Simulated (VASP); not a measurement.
All values below come from PBE GGA, VASP's PBE PAW potentials (set 64) (plane waves; VASP 6.6.1).

The input files of a VASP run:

KPOINTS:
```
k-points along high-symmetry lines
10
Line-mode
Reciprocal
  0.000000   0.000000   0.000000 ! GAMMA
  0.000000   0.000000   0.500000 ! X

  0.000000   0.000000   0.500000 ! X
  0.250000   0.250000   0.250000 ! P

  0.250000   0.250000   0.250000 ! P
  0.000000   0.500000   0.000000 ! N

  0.000000   0.500000   0.000000 ! N
  0.000000   0.000000   0.000000 ! GAMMA

  0.000000   0.000000   0.000000 ! GAMMA
  0.500000   0.500000  -0.500000 ! M

  0.500000   0.500000  -0.500000 ! M
  0.291638   0.708362  -0.291638 ! S

 -0.291638   0.291638   0.291638 ! S_0
  0.000000   0.000000   0.000000 ! GAMMA

  0.000000   0.000000   0.500000 ! X
 -0.083276   0.083276   0.500000 ! R

  0.500000   0.500000  -0.083276 ! G
  0.500000   0.500000  -0.500000 ! M
```

### INCAR
```
SYSTEM = BaAl4
PREC = Accurate
ENCUT = 400
EDIFF = 1E-7
NELM = 100
ALGO = Normal
LREAL = .FALSE.
LASPH = .TRUE.
ISMEAR = 0
SIGMA = 0.05
GGA = PE
LMAXMIX = 4
LWAVE = .FALSE.
LCHARG = .FALSE.
LORBIT = 11
ICHARG = 11
```

POSCAR:
```
BaAl4
6.5188360
 -0.3513496687   0.3513496687   0.8678173398
  0.3513496687  -0.3513496687   0.8678173398
  0.3513496687   0.3513496687  -0.8678173398
Ba Al
1 4
Direct
  0.0000000000   0.0000000000   0.0000000000
  0.7500000000   0.2500000000   0.5000000000
  0.2500000000   0.7500000000   0.5000000000
  0.3807248980   0.3807248980   0.0000000000
  0.6192751020   0.6192751020   0.0000000000
```

POTCAR, in this order: Ba_sv Al (PBE.64 set). Program: vasp_std. Read from the step before: CHGCAR.

What VASP printed:

OSZICAR:
```
       N       E                     dE             d eps       ncg     rms          rms(c)
DAV:   1     0.709818001110E+02    0.70982E+02   -0.74710E+03  2700   0.980E+02
DAV:   2    -0.131162378918E+02   -0.84098E+02   -0.82188E+02  3908   0.156E+02
DAV:   3    -0.179708063094E+02   -0.48546E+01   -0.48070E+01  3621   0.392E+01
DAV:   4    -0.180681527807E+02   -0.97346E-01   -0.97290E-01  3786   0.614E+00
DAV:   5    -0.180702978544E+02   -0.21451E-02   -0.21451E-02  3976   0.686E-01
DAV:   6    -0.180703105838E+02   -0.12729E-04   -0.12730E-04  3784   0.593E-02
DAV:   7    -0.180703107970E+02   -0.21324E-06   -0.21337E-06  3872   0.594E-03
DAV:   8    -0.180703108046E+02   -0.76100E-08   -0.69051E-08  2801   0.733E-04
   1 F= -.18070311E+02 E0= -.18068934E+02  d E =-.275280E-02
```

File OUTCAR:
```
 val. band max:        5.0036494592   @ k =   0.0000   0.3333   0.0000

 cond. band min:       5.0520216890   @ k =   0.1667   0.1667  -0.1667



 k-point     1 :       0.0000    0.0000    0.0000
  band No.  band energies     occupation
      1     -22.6057      2.00000
      2      -8.0175      2.00000
      3      -7.8222      2.00000
      4      -7.8222      2.00000
      5      -3.7242      2.00000
      6       0.9455      2.00000
      7       1.1050      2.00000
      8       2.8229      2.00000
      9       2.8229      2.00000
     10       3.4266      2.00000
     11       4.5713      2.00000
     12       5.7798      0.00000
     13       5.7798      0.00000
     14       6.1009      0.00000
     15       7.9890      0.00000

 k-point     2 :       0.0000    0.0000    0.0556
  band No.  band energies     occupation
      1     -22.6050      2.00000
      2      -8.0149      2.00000
      3      -7.8349      2.00000
      4      -7.8296      2.00000
      5      -3.6713      2.00000
      6       0.8816      2.00000
      7       1.1466      2.00000
      8       2.3568      2.00000
      9       2.8801      2.00000
     10       3.9709      2.00000
     11       4.4629      2.00000
     12       5.4334      0.00000
     13       5.9741      0.00000
     14       6.1623      0.00000
     15       8.1256      0.00000

 k-point     3 :       0.0000    0.0000    0.1111
  band No.  band energies     occupation
      1     -22.6028      2.00000
      2      -8.0076      2.00000
      3      -7.8691      2.00000
      4      -7.8507      2.00000
      5      -3.5165      2.00000
      6       0.7269      2.00000
      7       1.2541      2.00000
      8       1.7555      2.00000
      9       3.0061      2.00000
     10       4.2529      2.00000
     11       4.7500      2.00000
     12       4.8059      2.00000
     13       6.3586      0.00000
     14       6.4380      0.00000
     15       8.1799      0.00000

...
```

The density is held fixed in this step, so its total energy and stress have no physical meaning. Unless said otherwise, spin-orbit coupling is left out, though it shifts the bands of the heavy elements here.

The compound is BaAl4 in the sg139 structure. It was relaxed first.
